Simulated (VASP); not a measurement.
# TeWSe in VASP: further runs

One slab, TeWSe, is run at these levels: PBE+D3(BJ); tasks: single point.

Program: VASP 6.6.1. These are calculated values, not measurements. Logs are shortened: lines on timing, memory, paths and dates and some standing lists are left out, and cuts for length are marked.

## (1) The structure

The cell holds a slab with vacuum, 3 atoms: a = 3.949 Å, b = 3.949 Å, c = 32.000 Å, α = 90.00°, β = 90.00°, γ = 120.00°.

The cell was built by a generator and needn't be a form met in nature.

## (2) Single point, PBE+D3(BJ)

INCAR reads:

```
ALGO = Normal
DIPOL = 0.5 0.5 0.500
EDIFF = 1E-7
ENCUT = 520
GGA = PE
IDIPOL = 3
ISIF = 2
ISMEAR = 0
IVDW = 12
LASPH = True
LCHARG = False
LDIPOL = True
LREAL = False
LWAVE = False
NBANDS = 20
NELM = 80
PREC = Accurate
SIGMA = 0.1
```

KPOINTS reads:

```
k-points
0
Gamma
  6 6 1
```

POSCAR reads:

```
TeWSe
1.0
    3.9488035200      0.0000000000      0.0000000000
   -1.9744017600      3.4197641629      0.0000000000
    0.0000000000      0.0000000000     32.0000000000
W Se Te
1 1 1
Direct
    0.0000000000      0.0000000000      0.5000000000
    0.3333333333      0.6666666667      0.5523315841
    0.6666666667      0.3333333333      0.4476684159
```

Potentials or basis: VASP PAW PBE potentials, release 64 (W_sv, Se, Te).

On the command line:

```sh
$ cat potpaw_PBE.64/W_sv/POTCAR potpaw_PBE.64/Se/POTCAR potpaw_PBE.64/Te/POTCAR > POTCAR
$ mpirun -np 1 vasp_std > vasp.out
```

OUTCAR:

```text
EDIFF = 1E-7
   ENCUT = 520
   GGA = PE
   ISIF = 2
   ISMEAR = 0
   IVDW = 12
   LASPH = True
   LREAL = False
   NELM = 80
   PREC = Accurate
 IVDW          = 12

 ion  position               nearest neighbor table
   1  0.000  0.000  0.500-   2 2.83   3 2.83   3 2.83   2 2.83   3 2.83   2 2.83
   2  0.333  0.667  0.552-   1 2.83   1 2.83   1 2.83
   3  0.667  0.333  0.448-   1 2.83   1 2.83   1 2.83

  LATTYP: Found a hexagonal cell.
 ALAT       =     3.9488035200
 C/A-ratio  =     8.1037204910

  Lattice vectors:

 A1 = (   3.9488035200,   0.0000000000,   0.0000000000)
 A2 = (  -1.9744017600,   3.4197641629,   0.0000000000)
 A3 = (   0.0000000000,   0.0000000000,  32.0000000000)

Analysis of symmetry for initial positions (statically):
=====================================================================
 Subroutine PRICEL returns:
 Original cell was already a primitive cell.

 Routine SETGRP: Setting up the symmetry group for a
 hexagonal supercell.

 Subroutine GETGRP returns: Found  6 space group operations
 (whereof  6 operations were pure point group operations)
 out of a pool of 24 trial point group operations.

The static configuration has the point symmetry C_3v.

Analysis of symmetry for dynamics (positions and initial velocities):
=====================================================================
 Subroutine PRICEL returns:
 Original cell was already a primitive cell.

 Routine SETGRP: Setting up the symmetry group for a
 hexagonal supercell.

 Subroutine GETGRP returns: Found  6 space group operations
 (whereof  6 operations were pure point group operations)
 out of a pool of 24 trial point group operations.

The dynamic configuration has the point symmetry C_3v.

 Subroutine INISYM returns: Found  6 space group operations
 (whereof  6 operations are pure point group operations),
 and found     1 'primitive' translations

----------------------------------------------------------------------------------------

                                     Primitive cell

  volume of cell :     432.1273

  direct lattice vectors                    reciprocal lattice vectors
     3.948803520  0.000000000  0.000000000     0.253241265  0.146208913  0.000000000
    -1.974401760  3.419764163  0.000000000     0.000000000  0.292417825  0.000000000
     0.000000000  0.000000000 32.000000000     0.000000000  0.000000000  0.031250000

  length of vectors
     3.948803520  3.948803520 32.000000000     0.292417825  0.292417825  0.031250000

  position of ions in fractional coordinates (direct lattice)
     0.000000000  0.000000000  0.500000000
     0.333333333  0.666666667  0.552331584
     0.666666667  0.333333333  0.447668416

  ion indices of the primitive-cell ions
   primitive index   ion index
                 1           1
                 2           2
                 3           3

----------------------------------------------------------------------------------------

 KPOINTS: k-points

Automatic generation of k-mesh.
 Grid dimensions read from file:
 generate k-points for:    6    6    1

 Generating k-lattice:

  Cartesian coordinates                     Fractional coordinates (reciprocal lattice)
     0.042206878  0.024368152  0.000000000     0.166666667 -0.000000000  0.000000000
     0.000000000  0.048736304  0.000000000     0.000000000  0.166666667  0.000000000
     0.000000000  0.000000000  0.031250000     0.000000000  0.000000000  1.000000000

  Length of vectors
     0.048736304  0.048736304  0.031250000

  Shift w.r.t. Gamma in fractional coordinates (k-lattice)
     0.000000000  0.000000000  0.000000000

 Subroutine IBZKPT returns following result:
 ===========================================

 Found      7 irreducible k-points:

 Following reciprocal coordinates:
            Coordinates               Weight
  0.000000  0.000000  0.000000      1.000000
  0.166667  0.000000  0.000000      6.000000
  0.333333  0.000000  0.000000      6.000000
  0.500000  0.000000  0.000000      3.000000
  0.166667  0.166667  0.000000      6.000000
  0.333333  0.166667  0.000000     12.000000
  0.333333  0.333333  0.000000      2.000000
   k-points           NKPTS =      7   k-points in BZ     NKDIM =      7   number of bands    NBANDS=     20
   number of dos      NEDOS =    301   number of ions     NIONS =      3
   total plane-waves  NPLWV = 216000
   dimension x,y,z NGX =    30 NGY =   30 NGZ =  240
   dimension x,y,z NGXF=    60 NGYF=   60 NGZF=  480
   ions per type =               1   1   1
   NGX,Y,Z   is equivalent  to a cutoff of  12.63, 12.63, 12.47 a.u.
   NGXF,Y,Z  is equivalent  to a cutoff of  25.26, 25.26, 24.94 a.u.
 SYSTEM =  unknown system
   PREC   = accura    normal or accurate (medium, high low for compatibility)
   ISTART =      0    job   : 0-new  1-cont  2-samecut
   ICHARG =      2    charge: 1-file 2-atom 10-const
   ISPIN  =      1    spin polarized calculation?
   LNONCOLLINEAR =      F non collinear calculations
   LSORBIT =      F    spin-orbit coupling
   LASPH  =      T    aspherical Exc in radial PAW
   ENCUT  =  520.0 eV  38.22 Ry    6.18 a.u.   7.34  7.34 59.50*2*pi/ulx,y,z
   NELM   =     80;   NELMIN=  2; NELMDL= -5     # of ELM steps
   EDIFF  = 0.1E-06   stopping-criterion for ELM
   LREAL  =      F    real-space projection
   EDIFFG = 0.1E-05   stopping-criterion for IOM
   NSW    =      0    number of steps for IOM
   IBRION =     -1    ionic relax: 0-MD 1-quasi-New 2-CG
   NFREE  =      0    steps in history (QN), initial steepest desc. (CG)
   ISIF   =      2    stress and relaxation
   ISYM   =      2    0-nonsym 1-usesym 2-fastsym
   POTIM  = 0.5000    time-step for ionic-motion
   TEBEG  =    0.0;   TEEND  =   0.0 temperature during run
   PSTRESS=    0.0 pullay stress
   NELECT =      26.0000    total number of electrons
   NUPDOWN=      -1.0000    fix difference up-down
   EMIN   =  10.00;   EMAX   =-10.00  energy-range for DOS
   EFERMI =   0.00;   METHOD = LEGACY
   ISMEAR =     0;   SIGMA  =   0.10  broadening in eV -4-tet -1-fermi 0-gaus
   EFERMI_NEDOS =   21; number of points for ismear=-14 and -15
   IALGO  =     38    algorithm
   IMIX   =      4    mixing-type and parameters
     AMIX     =   0.40;   BMIX     =  1.00
     AMIX_MAG =   1.60;   BMIX_MAG =  1.00
  volume/ion in A,a.u.               =     144.04       972.05
  Fermi-wavevector in a.u.,A,eV,Ry     =   0.641498  1.212256  5.599067  0.411520
  Thomas-Fermi vector in A             =   1.707857
   LORBIT       =      0    0 simple, 1 ext, 2 COOP (PROOUT), +10 PAW based schemes
   GGA     = PE    functional components
   LHFCALC =     F    Hartree Fock is set to
   AEXX    =    0.0000 exact exchange contribution
   IVDW    =    12    specifies the selected vdW correction
   LEPSILON=     F    determine dielectric tensor
   LRPA    =     F    only Hartree local field effects (RPA)
 non-spin polarized calculation
 Gauss-broadening in eV      SIGMA  =   0.10
  energy-cutoff  :      520.00
  volume of cell :      432.13
 maximum number of plane-waves:     11753
 NGX is ok and might be reduce to    30
   NGX = 15   NGY = 15   NGZ =119

 number of electron      25.9999998 magnetization

 dipolmoment           0.000000      0.000000      0.046487 electrons x Angstroem

 Free energy of the ion-electron system (eV)
  ---------------------------------------------------
  ext. energy  EPLUGINS =         0.00000000
  ---------------------------------------------------
  free energy    TOTEN  =       -18.57702592 eV

  energy without entropy =      -18.56826336  energy(sigma->0) =      -18.57264464

 E-fermi :  -2.9263     XC(G=0):  -2.2422

 val. band max:       -2.9896065385   @ k =   0.0000   0.0000   0.0000
 cond. band min:      -2.9049044507   @ k =   0.3333   0.3333   0.0000
 fundamental gap:      0.0847020878
 Fermi energy:        -2.9262535528

 k-point     1 :       0.0000    0.0000    0.0000
  band No.  band energies     occupation
      1     -77.8251      2.00000
      2     -42.0046      2.00000
      3     -42.0046      2.00000
      4     -41.7423      2.00000
      5     -15.8758      2.00000
      6     -14.5447      2.00000
[... 12 lines left out ...]
     19       1.4412      0.00000
     20       1.7938      0.00000

 k-point     2 :       0.1667    0.0000    0.0000
  band No.  band energies     occupation
      1     -77.8250      2.00000
      2     -42.0109      2.00000
      3     -42.0061      2.00000
      4     -41.7411      2.00000
      5     -15.7145      2.00000
      6     -14.4131      2.00000
[... 12 lines left out ...]
     19       1.9081      0.00000
     20       2.1932      0.00000

 k-point     3 :       0.3333    0.0000    0.0000
  band No.  band energies     occupation
      1     -77.8247      2.00000
      2     -42.0235      2.00000
      3     -42.0092      2.00000
      4     -41.7388      2.00000
      5     -15.3988      2.00000
      6     -14.0554      2.00000
[... 12 lines left out ...]
     19       2.1063      0.00000
     20       2.7577      0.00000

 k-point     4 :       0.5000    0.0000    0.0000
  band No.  band energies     occupation
      1     -77.8246      2.00000
      2     -42.0298      2.00000
      3     -42.0108      2.00000
      4     -41.7376      2.00000
      5     -15.2506      2.00000
      6     -13.7995      2.00000
[... 12 lines left out ...]
     19       1.7556      0.00000
     20       3.1168      0.00000

 k-point     5 :       0.1667    0.1667    0.0000
  band No.  band energies     occupation
      1     -77.8248      2.00000
      2     -42.0192      2.00000
      3     -42.0096      2.00000
      4     -41.7394      2.00000
      5     -15.4763      2.00000
      6     -14.1621      2.00000
[... 12 lines left out ...]
     19       2.2045      0.00000
     20       2.7423      0.00000

 k-point     6 :       0.3333    0.1667    0.0000
  band No.  band energies     occupation
      1     -77.8246      2.00000
      2     -42.0266      2.00000
      3     -42.0140      2.00000
      4     -41.7376      2.00000
      5     -15.2518      2.00000
      6     -13.8107      2.00000
[... 12 lines left out ...]
     19       2.6604      0.00000
     20       3.2672      0.00000

 k-point     7 :       0.3333    0.3333    0.0000
  band No.  band energies     occupation
      1     -77.8245      2.00000
      2     -42.0228      2.00000
      3     -42.0217      2.00000
      4     -41.7370      2.00000
      5     -15.1826      2.00000
      6     -13.6716      2.00000
[... 12 lines left out ...]
     19       2.9064      0.00000
     20       3.6767      0.00000

------------------------ aborting loop because EDIFF is reached ----------------------------------------

 vacuum level on the upper side and lower side of the slab       (xc-potential included)         0.298        -0.315

 Edisp (eV)   -0.91000

 E8    (eV) :    -0.4499

  FORCE on cell =-STRESS in cart. coord.  units (eV):
  Direction    XX          YY          ZZ          XY          YZ          ZX
  --------------------------------------------------------------------------------------
  -------------------------------------------------------------------------------------
  Total      -8.83863    -8.83863    -4.78616     0.00000     0.00000    -0.00000
  in kB     -32.77057   -32.77057   -17.74541     0.00000     0.00000    -0.00000
  external pressure =      -27.76 kB  Pullay stress =        0.00 kB

 VOLUME and BASIS-vectors are now :
 -----------------------------------------------------------------------------
  energy-cutoff  :      520.00
  volume of cell :      432.13
      direct lattice vectors                 reciprocal lattice vectors
     3.948803520  0.000000000  0.000000000     0.253241265  0.146208913  0.000000000
    -1.974401760  3.419764163  0.000000000     0.000000000  0.292417825  0.000000000
     0.000000000  0.000000000 32.000000000     0.000000000  0.000000000  0.031250000

 POSITION                                       TOTAL-FORCE (eV/Angst)
 -----------------------------------------------------------------------------------
      0.00000      0.00000     16.00000         0.000000     -0.000000      1.560171
     -0.00000      2.27984     17.67461        -0.000000     -0.000000     -2.205893
      1.97440      1.13992     14.32539         0.000000      0.000000      0.645722
 -----------------------------------------------------------------------------------
    total drift:                                0.000000     -0.000000      0.000046

  FREE ENERGIE OF THE ION-ELECTRON SYSTEM (eV)
  ---------------------------------------------------
  free  energy   TOTEN  =       -19.4870305388 eV

  energy  without entropy=      -19.4782679815  energy(sigma->0) =      -19.48264926

 vacuum level on the upper side and lower side of the slab         2.219         1.594
```

Wall time 4.1 min (1 thread of Intel Xeon Platinum 8259CL at 2.50GHz (Skylake/Cascade Lake), shared host); peak memory 0.55 GiB.

Results:

```yaml
Free_energy: -19.4870 eV
Largest_force: 2.206 eV/Å
Band_gap_on_the_k_mesh: none (metal or under the smearing width)
Dispersion_energy_per_atom: -0.303 eV
```

Forces on the atoms (eV/Å):
```
W    0.000  0.000  1.560
Se   0.000  0.000 -2.206
Te   0.000  0.000  0.646
```

Spin-orbit coupling is left out, which matters for the levels of Te, W.

## (3) Single point, PBE+D3(BJ)

This run uses another cell than the first one, of 103.13 Å³/atom, 0.716 times its volume.

INCAR reads:

```
SYSTEM = TeWSe
PREC     = Accurate       ! precision mode
ENCUT    = 520            ! plane-wave cutoff, eV
EDIFF    = 1E-6           ! SCF threshold, eV
ISMEAR   = 0              ! smearing method
SIGMA    = 0.01           ! smearing width, eV
LREAL    = .False.        ! projectors in reciprocal space
LASPH    = .True.         ! aspherical terms in the spheres
NELM     = 100            ! most SCF steps
ALGO     = Normal         ! electronic algorithm
ISIF     = 2              ! what is computed and relaxed
LWAVE    = .False.        ! write WAVECAR
LCHARG   = .False.        ! write CHGCAR
LDIPOL   = .True.       
IDIPOL   = 3            
DIPOL    = 0.5 0.5 0.500
GGA      = PE             ! functional
IVDW     = 12             ! dispersion correction
NBANDS   = 20             ! bands
```

KPOINTS reads:

```
regular mesh
0
Gamma
  12 12 1
  0 0 0
```

POSCAR reads:

```
TeWSe
1.0
    3.3412187268      0.0000000000      0.0000000000
   -1.6706093634      2.8935802970      0.0000000000
    0.0000000000      0.0000000000     32.0000000000
W Se Te
1 1 1
Direct
    0.0000000000      0.0000000000      0.5033592835
    0.3333333333      0.6666666667      0.5550288404
    0.6666666667      0.3333333333      0.4416118760
```

Potentials or basis: VASP PAW PBE potentials, release 64 (W_sv, Se, Te).

On the command line:

```sh
$ cat potpaw_PBE.64/W_sv/POTCAR potpaw_PBE.64/Se/POTCAR potpaw_PBE.64/Te/POTCAR > POTCAR
$ mpirun -np 1 vasp_std > vasp.out
```

It took 8.1 min on 1 thread of Intel Xeon Platinum 8259CL at 2.50GHz (Skylake/Cascade Lake), shared host; peak memory 0.51 GiB.

It converged, with:

```
Free energy                : -20.9458 eV
Largest force              : 0.039 eV/Å
Band gap on the k mesh     : 0.17 eV, indirect (least direct gap 0.37 eV)
Dispersion energy per atom : -0.371 eV
```

Forces on the atoms (eV/Å):
```
W    0.000  0.000 -0.028
Se   0.000  0.000  0.039
Te   0.000  0.000 -0.012
```

Levels at points of the mesh, in eV from the valence-band top:
| k point | band 9 | band 10 | band 11 | band 12 | band 13 | band 14 | band 15 | band 16 | band 17 | band 18 |
| --- | --- | --- | --- | --- | --- | --- | --- | --- | --- | --- |
| (0.00, 0.00, 0.00) | -2.92 | -2.92 | -1.18 | -0.51 | -0.51 | 1.19 | 1.19 | 3.10 | 3.91 | 3.91 |
| (0.50, 0.00, 0.00) | -4.51 | -3.31 | -2.93 | -2.05 | -0.85 | 1.51 | 1.59 | 2.94 | 3.47 | 4.22 |

Caveat: spin-orbit coupling is left out, which moves the levels of the heavy elements.

## (4) Single point, PBE+D3(BJ)

This run uses another cell than the first one, of 102.94 Å³/atom, 0.715 times its volume.

INCAR reads:

```
SYSTEM = TeWSe
PREC = Accurate
ENCUT = 520
EDIFF = 1E-6
ISMEAR = 0
SIGMA = 0.01
LREAL = .False.
LASPH = .True.
NELM = 80
ALGO = Normal
ISIF = 2
LWAVE = .False.
LCHARG = .False.
LDIPOL = .True.
IDIPOL = 3
DIPOL = 0.5 0.5 0.500
GGA = PE
IVDW = 12
NBANDS = 20
```

KPOINTS is that of step 3.

POSCAR reads:

```
TeWSe
1.0
    3.3382140231      0.0000000000      0.0000000000
   -1.6691070116      2.8909781473      0.0000000000
    0.0000000000      0.0000000000     32.0000000000
W Se Te
1 1 1
Direct
    0.0000000000      0.0000000000      0.5033469636
    0.3333333333      0.6666666667      0.5551008473
    0.6666666667      0.3333333333      0.4415521890
```

Potentials or basis: VASP PAW PBE potentials, release 64 (W_sv, Se, Te).

On the command line:

```sh
$ cat potpaw_PBE.64/W_sv/POTCAR potpaw_PBE.64/Se/POTCAR potpaw_PBE.64/Te/POTCAR > POTCAR
$ mpirun -np 1 vasp_std > vasp.out
```

OUTCAR:

```text
SYSTEM = TeWSe
   PREC = Accurate
   ENCUT = 520
   EDIFF = 1E-6
   ISMEAR = 0
   LREAL = .False.
   LASPH = .True.
   NELM = 80
   ISIF = 2
   GGA = PE
   IVDW = 12
 IVDW          = 12

 ion  position               nearest neighbor table
   1  0.000  0.000  0.503-   2 2.54   2 2.54   2 2.54   3 2.76   3 2.76   3 2.76
   2  0.333  0.667  0.555-   1 2.54   1 2.54   1 2.54
   3  0.667  0.333  0.442-   1 2.76   1 2.76   1 2.76

  LATTYP: Found a hexagonal cell.
 ALAT       =     3.3382140231
 C/A-ratio  =     9.5859641648

  Lattice vectors:

[... 632 lines left out ...]
  --------------------------------------------------------------------------------------
  -------------------------------------------------------------------------------------
  Total       0.09041     0.09041     0.04176    -0.00000    -0.00000    -0.00000
  in kB       0.46903     0.46903     0.21666    -0.00000    -0.00000    -0.00000
  external pressure =        0.38 kB  Pullay stress =        0.00 kB

 VOLUME and BASIS-vectors are now :
 -----------------------------------------------------------------------------
  energy-cutoff  :      520.00
  volume of cell :      308.82
      direct lattice vectors                 reciprocal lattice vectors
     3.338214023  0.000000000  0.000000000     0.299561380  0.172951843  0.000000000
    -1.669107012  2.890978147  0.000000000     0.000000000  0.345903687  0.000000000
     0.000000000  0.000000000 32.000000000     0.000000000  0.000000000  0.031250000

 POSITION                                       TOTAL-FORCE (eV/Angst)
 -----------------------------------------------------------------------------------
      0.00000      0.00000     16.10710         0.000000     -0.000000     -0.013385
     -0.00000      1.92732     17.76323        -0.000000      0.000000      0.022285
      1.66911      0.96366     14.12967        -0.000000     -0.000000     -0.008901
 -----------------------------------------------------------------------------------
    total drift:                                0.000000     -0.000000     -0.000319

  FREE ENERGIE OF THE ION-ELECTRON SYSTEM (eV)
  ---------------------------------------------------
  free  energy   TOTEN  =       -20.9457517950 eV

  energy  without entropy=      -20.9457517950  energy(sigma->0) =      -20.94575180

 vacuum level on the upper side and lower side of the slab         2.898         2.325
```

OSZICAR:

```text
N       E                     dE             d eps       ncg     rms          rms(c)
DAV:   1     0.170549147589E+03    0.17055E+03   -0.12223E+04   944   0.953E+02
DAV:   2    -0.459554321630E+01   -0.17514E+03   -0.17039E+03  1064   0.203E+02
DAV:   3    -0.203481409298E+02   -0.15753E+02   -0.15480E+02  1084   0.605E+01
[... 16 lines left out ...]
DAV:  20    -0.198298305296E+02   -0.10782E-04   -0.26881E-07   760   0.302E-03    0.669E-03
DAV:  21    -0.198298358260E+02   -0.52963E-05   -0.17267E-07   704   0.228E-03    0.305E-03
DAV:  22    -0.198298382546E+02   -0.24286E-05   -0.62678E-08   696   0.135E-03    0.982E-04
DAV:  23    -0.198298404634E+02   -0.22089E-05   -0.56415E-08   652   0.114E-03    0.119E-03
DAV:  24    -0.198298410122E+02   -0.54875E-06   -0.10387E-08   676   0.480E-04
   1 F= -.20945752E+02 E0= -.20945752E+02  d E =-.203151E-36
```

Wall time 7 min (1 thread of Intel Xeon Platinum 8259CL at 2.50GHz (Skylake/Cascade Lake), shared host); peak memory 0.52 GiB.

Results:

```
Free energy                : -20.9458 eV
Largest force              : 0.022 eV/Å
Band gap on the k mesh     : 0.18 eV, indirect (least direct gap 0.37 eV)
Dispersion energy per atom : -0.372 eV
```

Forces in eV/Å, atoms in the order of the input:
```
W    0.000  0.000 -0.013
Se   0.000  0.000  0.022
Te   0.000  0.000 -0.009
```

Caveat: spin-orbit coupling is left out, which moves the levels of the heavy elements.

[end of part 1 of 2]
